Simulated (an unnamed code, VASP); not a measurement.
# Cross-check of Si26C27 (V_Si) between VASP and the unnamed code, part 2 of 2

Aim: how closely do two programs agree when they are given the same cell, functional and k mesh? Of the first pair: The structure shown is the start of the unnamed-code relaxation below; VASP solves that cell, so the two are compared at the walk's first step.

VASP 6.6.1 and the unnamed code.

So far: Set-up; the unnamed code: relaxation, r2SCAN; VASP: single point, r2SCAN, start cell, pair 1.

### 4. Comparison

Known differences besides the potentials themselves: VASP starts from the moments at which the unnamed code ended; VASP keeps PBE cores, the unnamed code makes them for the functional; fixed occupations in the unnamed code, narrow Gaussian smearing in VASP; the cutoff is 500 eV in the unnamed code and 580 eV in VASP (PREC = Accurate, projectors in real space). Total energies have different zeros and are not compared.

Forces on 8 of the 53 atoms, those with the largest forces and the largest differences (eV/Å; atoms numbered as in POSCAR):

```
atom        unnamed x, y, z           VASP x, y, z
 Si6   1.886, 0.785, -1.395   1.902, 0.850, -1.399
 Si7    0.872, 0.328, 2.390    0.765, 0.301, 2.350
 Si8  -2.137, -0.711, 0.101  -2.088, -0.577, 0.084
Si10  2.374, -0.240, -0.325  2.364, -0.240, -0.332
Si11   1.700, 2.939, -1.041   1.707, 2.905, -1.067
Si13   1.116, -0.355, 2.527   1.123, -0.375, 2.494
Si23   2.481, 0.951, -0.792   2.430, 0.938, -0.799
Si26  -2.681, -1.071, 0.411  -2.636, -0.968, 0.356
```

The forces differ by 35 meV/Å r.m.s., which is 3.2 % of the r.m.s. force of 1.075 eV/Å (both taken over all components). Moments aren't recorded for both runs of this pair, so they may hold unlike magnetic states. The cell carries a charge of +1 e against a uniform background, so its pressure also hangs on how the neutralising background is counted, and in a defect's cell a gap may be the spacing between its levels.

### 5. The unnamed code: relaxation, r2SCAN

This run makes the geometry at which the two programs are then compared.

The structure compared here is the end of the unnamed-code relaxation.

This is the run of step 2 again, met here at its other cell.

### 6. VASP: single point, r2SCAN, relaxed atoms in a fixed cell, pair 2

The same cell, functional and mesh now go to VASP, with its own data sets.

INCAR

```
SYSTEM = Si26C27
PREC = Accurate
ENCUT = 580
EDIFF = 1E-06
NELM = 200
ISMEAR = 0
SIGMA = 0.01
LREAL = Auto
ALGO = Normal
METAGGA = R2SCAN
LASPH = .TRUE.
NELECT = 211
NBANDS = 144
ISPIN = 2
MAGMOM = 0 0 0 0 0 0 0 0 0 0 0 0 0 0 0 0 0 0 0 0 0 0 -0 0 -0 -0 0.02 0.03 0.02 0.03 0.02 0.03 0.03 0.03 -0.23 0.07 0.03 0.07 0.03 0.03 0.4 0.08 0.4 0.4 0.03 0.03 0.03 0.03 0.03 0.03 0.03 0.03 0.03
LORBIT = 11
LWAVE = .FALSE.
LCHARG = .FALSE.
ISIF = 2
ISYM = 0
NUPDOWN = 3
GGA_COMPAT = .FALSE.
LMIXTAU = .TRUE.
KPAR = 4
```

POSCAR

```
Si26C27
1.0
    0.0000000000      6.3388420700      6.3388420700
    6.3388420700      0.0000000000      6.3388420700
    6.3388420700      6.3388420700      0.0000000000
Si C
26 27
Direct
    0.0008342563      0.0000756326      0.0003561483
    0.0006235246      0.0001839373      0.3337663618
    0.0046114046      0.0004613380      0.6650523511
    0.0007334630      0.3332205431      0.0006368458
    0.0004016876      0.3336122331      0.3340657485
    0.0002471656      0.3336908871      0.6669891128
    0.0050112449      0.6643344709      0.0008806950
    0.0003610805      0.6666576487      0.3339396267
    0.0048869332      0.6643521000      0.6649218739
    0.3345740989      0.9997579243      0.0003959787
    0.3328514156      0.0005869590      0.3358486889
    0.3324975460      0.0008115094      0.6658928074
    0.3330001223      0.3349528906      0.0012568290
    0.3335159520      0.3336940830      0.3339291588
    0.3325691681      0.3353220711      0.6660513609
    0.3327359247      0.6655813506      0.0010439828
    0.3327255771      0.6654674274      0.3359695359
    0.6675279378      0.9998513649      0.0004218352
    0.6669401559      0.0002374614      0.3339447042
    0.6673446874      0.0000376354      0.6670565176
    0.6670418140      0.3336964803      0.0003943218
    0.6670573357      0.3334743348      0.3339252202
    0.6669016509      0.3363889361      0.6659835915
    0.6675780721      0.6664650377      0.0004317966
    0.6669789984      0.6654899014      0.3368601485
    0.6668525069      0.6653889692      0.6655463744
    0.0841382641      0.0827376983      0.0837889434
    0.0833792548      0.0841229979      0.4163487904
    0.0832887164      0.0843007187      0.7505362453
    0.0835506774      0.4155115121      0.0848087249
    0.0834524774      0.4165102053      0.4172637150
    0.0833845194      0.4156020847      0.7506182643
    0.0834619758      0.7497327986      0.0849487950
    0.0834577562      0.7496628552      0.4164910464
    0.0754337412      0.7527362718      0.7532675139
    0.4171005894      0.0831487057      0.0842181373
    0.4168742581      0.0840542652      0.4168322136
    0.4170449451      0.0832542513      0.7501490727
    0.4169594517      0.4160432065      0.0846866579
    0.4168150037      0.4160208905      0.4170357279
    0.4202260308      0.4034831886      0.7555341595
    0.4172582078      0.7490964165      0.0842554581
    0.4202095996      0.7547577602      0.4044659020
    0.4201463033      0.7548069052      0.7553431093
    0.7504072110      0.0829943493      0.0837930785
    0.7503997023      0.0829705227      0.4171601257
    0.7513327924      0.0829985510      0.7499242525
    0.7504986014      0.4161473959      0.0839074370
    0.7507471447      0.4161634269      0.4168285161
    0.7508160633      0.4162135217      0.7505230563
    0.7516256826      0.7491209111      0.0835171635
    0.7509318816      0.7498655190      0.4167482624
    0.7514102828      0.7493488608      0.7501097773
```

KPOINTS

```
Points of the shifted mesh
8
Reciprocal
 0.2500000000  0.2500000000  0.2500000000 1
 0.2500000000  0.2500000000  0.7500000000 1
 0.2500000000  0.7500000000  0.2500000000 1
 0.2500000000  0.7500000000  0.7500000000 1
 0.7500000000  0.2500000000  0.2500000000 1
 0.7500000000  0.2500000000  0.7500000000 1
 0.7500000000  0.7500000000  0.2500000000 1
 0.7500000000  0.7500000000  0.7500000000 1
```

The projector-augmented-wave data sets are Si and C (PBE family, release 64).

Launch:

```sh
$ mpirun -np 8 vasp_std
```

Numbers of over 12 decimals in the logs are rounded to 6 here.

The log of the run:

```text
[banner, memory and clock lines left out]
running    8 mpi-ranks, on    1 nodes
[...]
[... a notice as in an earlier step ...]

 [... a notice as in an earlier step ...]

 LDA part: xc-table for (None), standard interpolation
 POSCAR, INCAR and KPOINTS ok, starting setup
[...]
entering main loop
       N       E                     dE             d eps       ncg     rms          rms(c)
DAV:   1     0.605113448743E+03    0.60511E+03   -0.10814E+05  4608   0.151E+03
DAV:   2    -0.513328207569E+03   -0.11184E+04   -0.10578E+04  5616   0.259E+02
DAV:   3    -0.587928479728E+03   -0.74600E+02   -0.73292E+02  5512   0.625E+01
DAV:   4    -0.589487813360E+03   -0.15593E+01   -0.15516E+01  5544   0.991E+00
DAV:   5    -0.589528268987E+03   -0.40456E-01   -0.40406E-01  5544   0.154E+00BRMIX: very serious problems
 the old and the new charge density differ
 old charge density:   212.00000 new  211.00000
BRMIX: very serious problems
 the old and the new charge density differ
 old charge density:   212.00000 new  211.00000
BRMIX: very serious problems
 the old and the new charge density differ
 old charge density:   212.00000 new  211.00000
BRMIX: very serious problems
 the old and the new charge density differ
 old charge density:   212.00000 new  211.00000
    0.522E+01
DAV:   6    -0.528934319663E+03    0.60594E+02   -0.13904E+02  5216   0.246E+01    0.302E+01
DAV:   7    -0.502328127450E+03    0.26606E+02   -0.12660E+01  5264   0.996E+00    0.125E+01
DAV:   8    -0.509008511843E+03   -0.66804E+01   -0.13331E+01  5352   0.935E+00    0.660E+00
DAV:   9    -0.508972372025E+03    0.36140E-01   -0.21816E+00  5312   0.413E+00    0.239E+00
[...]
DAV:  16    -0.510334898355E+03    0.75021E-05   -0.56116E-05  5264   0.261E-02    0.133E-02
DAV:  17    -0.510334917165E+03   -0.18810E-04   -0.17815E-05  5144   0.152E-02    0.687E-03
DAV:  18    -0.510334917938E+03   -0.77239E-06   -0.22372E-06  3696   0.552E-03
   1 F= -.51033492E+03 E0= -.51033491E+03  d E =-.190415E-04  mag=     3.0000
```

From OUTCAR (step 6):

```text
  FREE ENERGIE OF THE ION-ELECTRON SYSTEM (eV)
  ---------------------------------------------------
  free  energy   TOTEN  =      -510.3349179376 eV

  energy  without entropy=     -510.3348988961  energy(sigma->0) =     -510.33490842

 magnetization (x)
# of ion       s       p       d       tot
------------------------------------------
    1       -0.001   0.002   0.000   0.001
    2       -0.001   0.002   0.000   0.001
    3        0.002   0.009   0.000   0.012
    4       -0.001   0.002   0.000   0.001
    5       -0.001   0.000   0.000  -0.001
    6       -0.001  -0.000   0.000  -0.002
    7        0.002   0.009   0.000   0.011
    8       -0.001  -0.000   0.000  -0.002
    9        0.002   0.010   0.000   0.012
   10       -0.001   0.000   0.000  -0.001
   11       -0.003  -0.003   0.000  -0.006
   12       -0.003  -0.003   0.000  -0.006
   13       -0.003  -0.003   0.000  -0.006
[...]
--------------------------------------------------
tot          0.110   1.545   0.000   1.655
```

The run ends at a pressure of 20.28 GPa, with forces up to 0.11 eV/Å.

### 7. Comparison

What differs besides the data sets and the points named for the pairs above, as far as they apply: site moments are counted in spheres of each program's own size. Total energies have different zeros and are not compared.

The two programs side by side:

```
                             quantity  unnamed  VASP  difference
total moment, fixed by the input (μB)    3.00   3.00        0.00
                   moment on C41 (μB)    0.40   0.40       +0.01
                   moment on C43 (μB)    0.40   0.40       +0.01
                   moment on C44 (μB)    0.40   0.39       +0.01
                   moment on C35 (μB)   -0.23  -0.24       +0.01
                   moment on C36 (μB)    0.07   0.07        0.00
                   moment on C42 (μB)    0.08   0.07       +0.01
                   moment on C38 (μB)    0.07   0.07        0.00
```

Forces on 7 of the 53 atoms, those with the largest forces and the largest differences (eV/Å; atoms numbered as in POSCAR):

```
atom        unnamed x, y, z           VASP x, y, z
 Si2  0.014, -0.007, -0.001  -0.044, 0.073, -0.006
 Si4  0.011, -0.007, -0.005  -0.039, 0.065, -0.005
Si18  0.005, -0.006, -0.004  -0.104, 0.030, -0.013
Si19  0.016, -0.010, -0.009  -0.039, 0.069, -0.025
Si23   0.004, -0.001, 0.001  -0.083, 0.034, -0.017
Si25   0.010, 0.007, -0.004  -0.096, -0.008, 0.012
 C35  0.011, -0.011, -0.009  0.075, -0.015, -0.012
```

The forces differ by 41 meV/Å r.m.s., where the r.m.s. force is 0.008 eV/Å in the unnamed code and 0.037 eV/Å in VASP: the atoms lie near their places of rest in the unnamed code, so a percentage would say little (all taken over all components). The cell carries a charge of +1 e against a uniform background, so its pressure also hangs on how the neutralising background is counted, and in a defect's cell a gap may be the spacing between its levels.

### 8. Results

* r.m.s. force difference (single point, r2SCAN, start cell, pair 1): 3.2 % of the r.m.s. force
* r.m.s. force difference (single point, r2SCAN, relaxed atoms in a fixed cell, pair 2): 41 meV/Å

**Reading.** The r.m.s. force difference is 41 meV/Å (single point, r2SCAN, relaxed atoms in a fixed cell, pair 2), beyond the 12 meV/Å picked in this series as the mark of a large difference. What causes the difference of the single point, r2SCAN, start cell, pair 1 pair stays open here. What causes the difference of the single point, r2SCAN, relaxed atoms in a fixed cell, pair 2 pair stays open here. How closely two codes agree says nothing of how well the functional describes the real material.

[Lines on the potential files, build, host, timing and source positions are cut from VASP's logs without a mark.]

[Logs are printed without paths, hosts, clocks, repeated set-up lines and the standing remarks that a program may print on its own settings, such as how far it seeks lower states.]

[Hosts, paths, dates, database ids (printed as entryN), source tags and the programs' standing remarks are cut or masked in the printed files.]

[VASP runs that did not converge can be left out without a line of their own.]
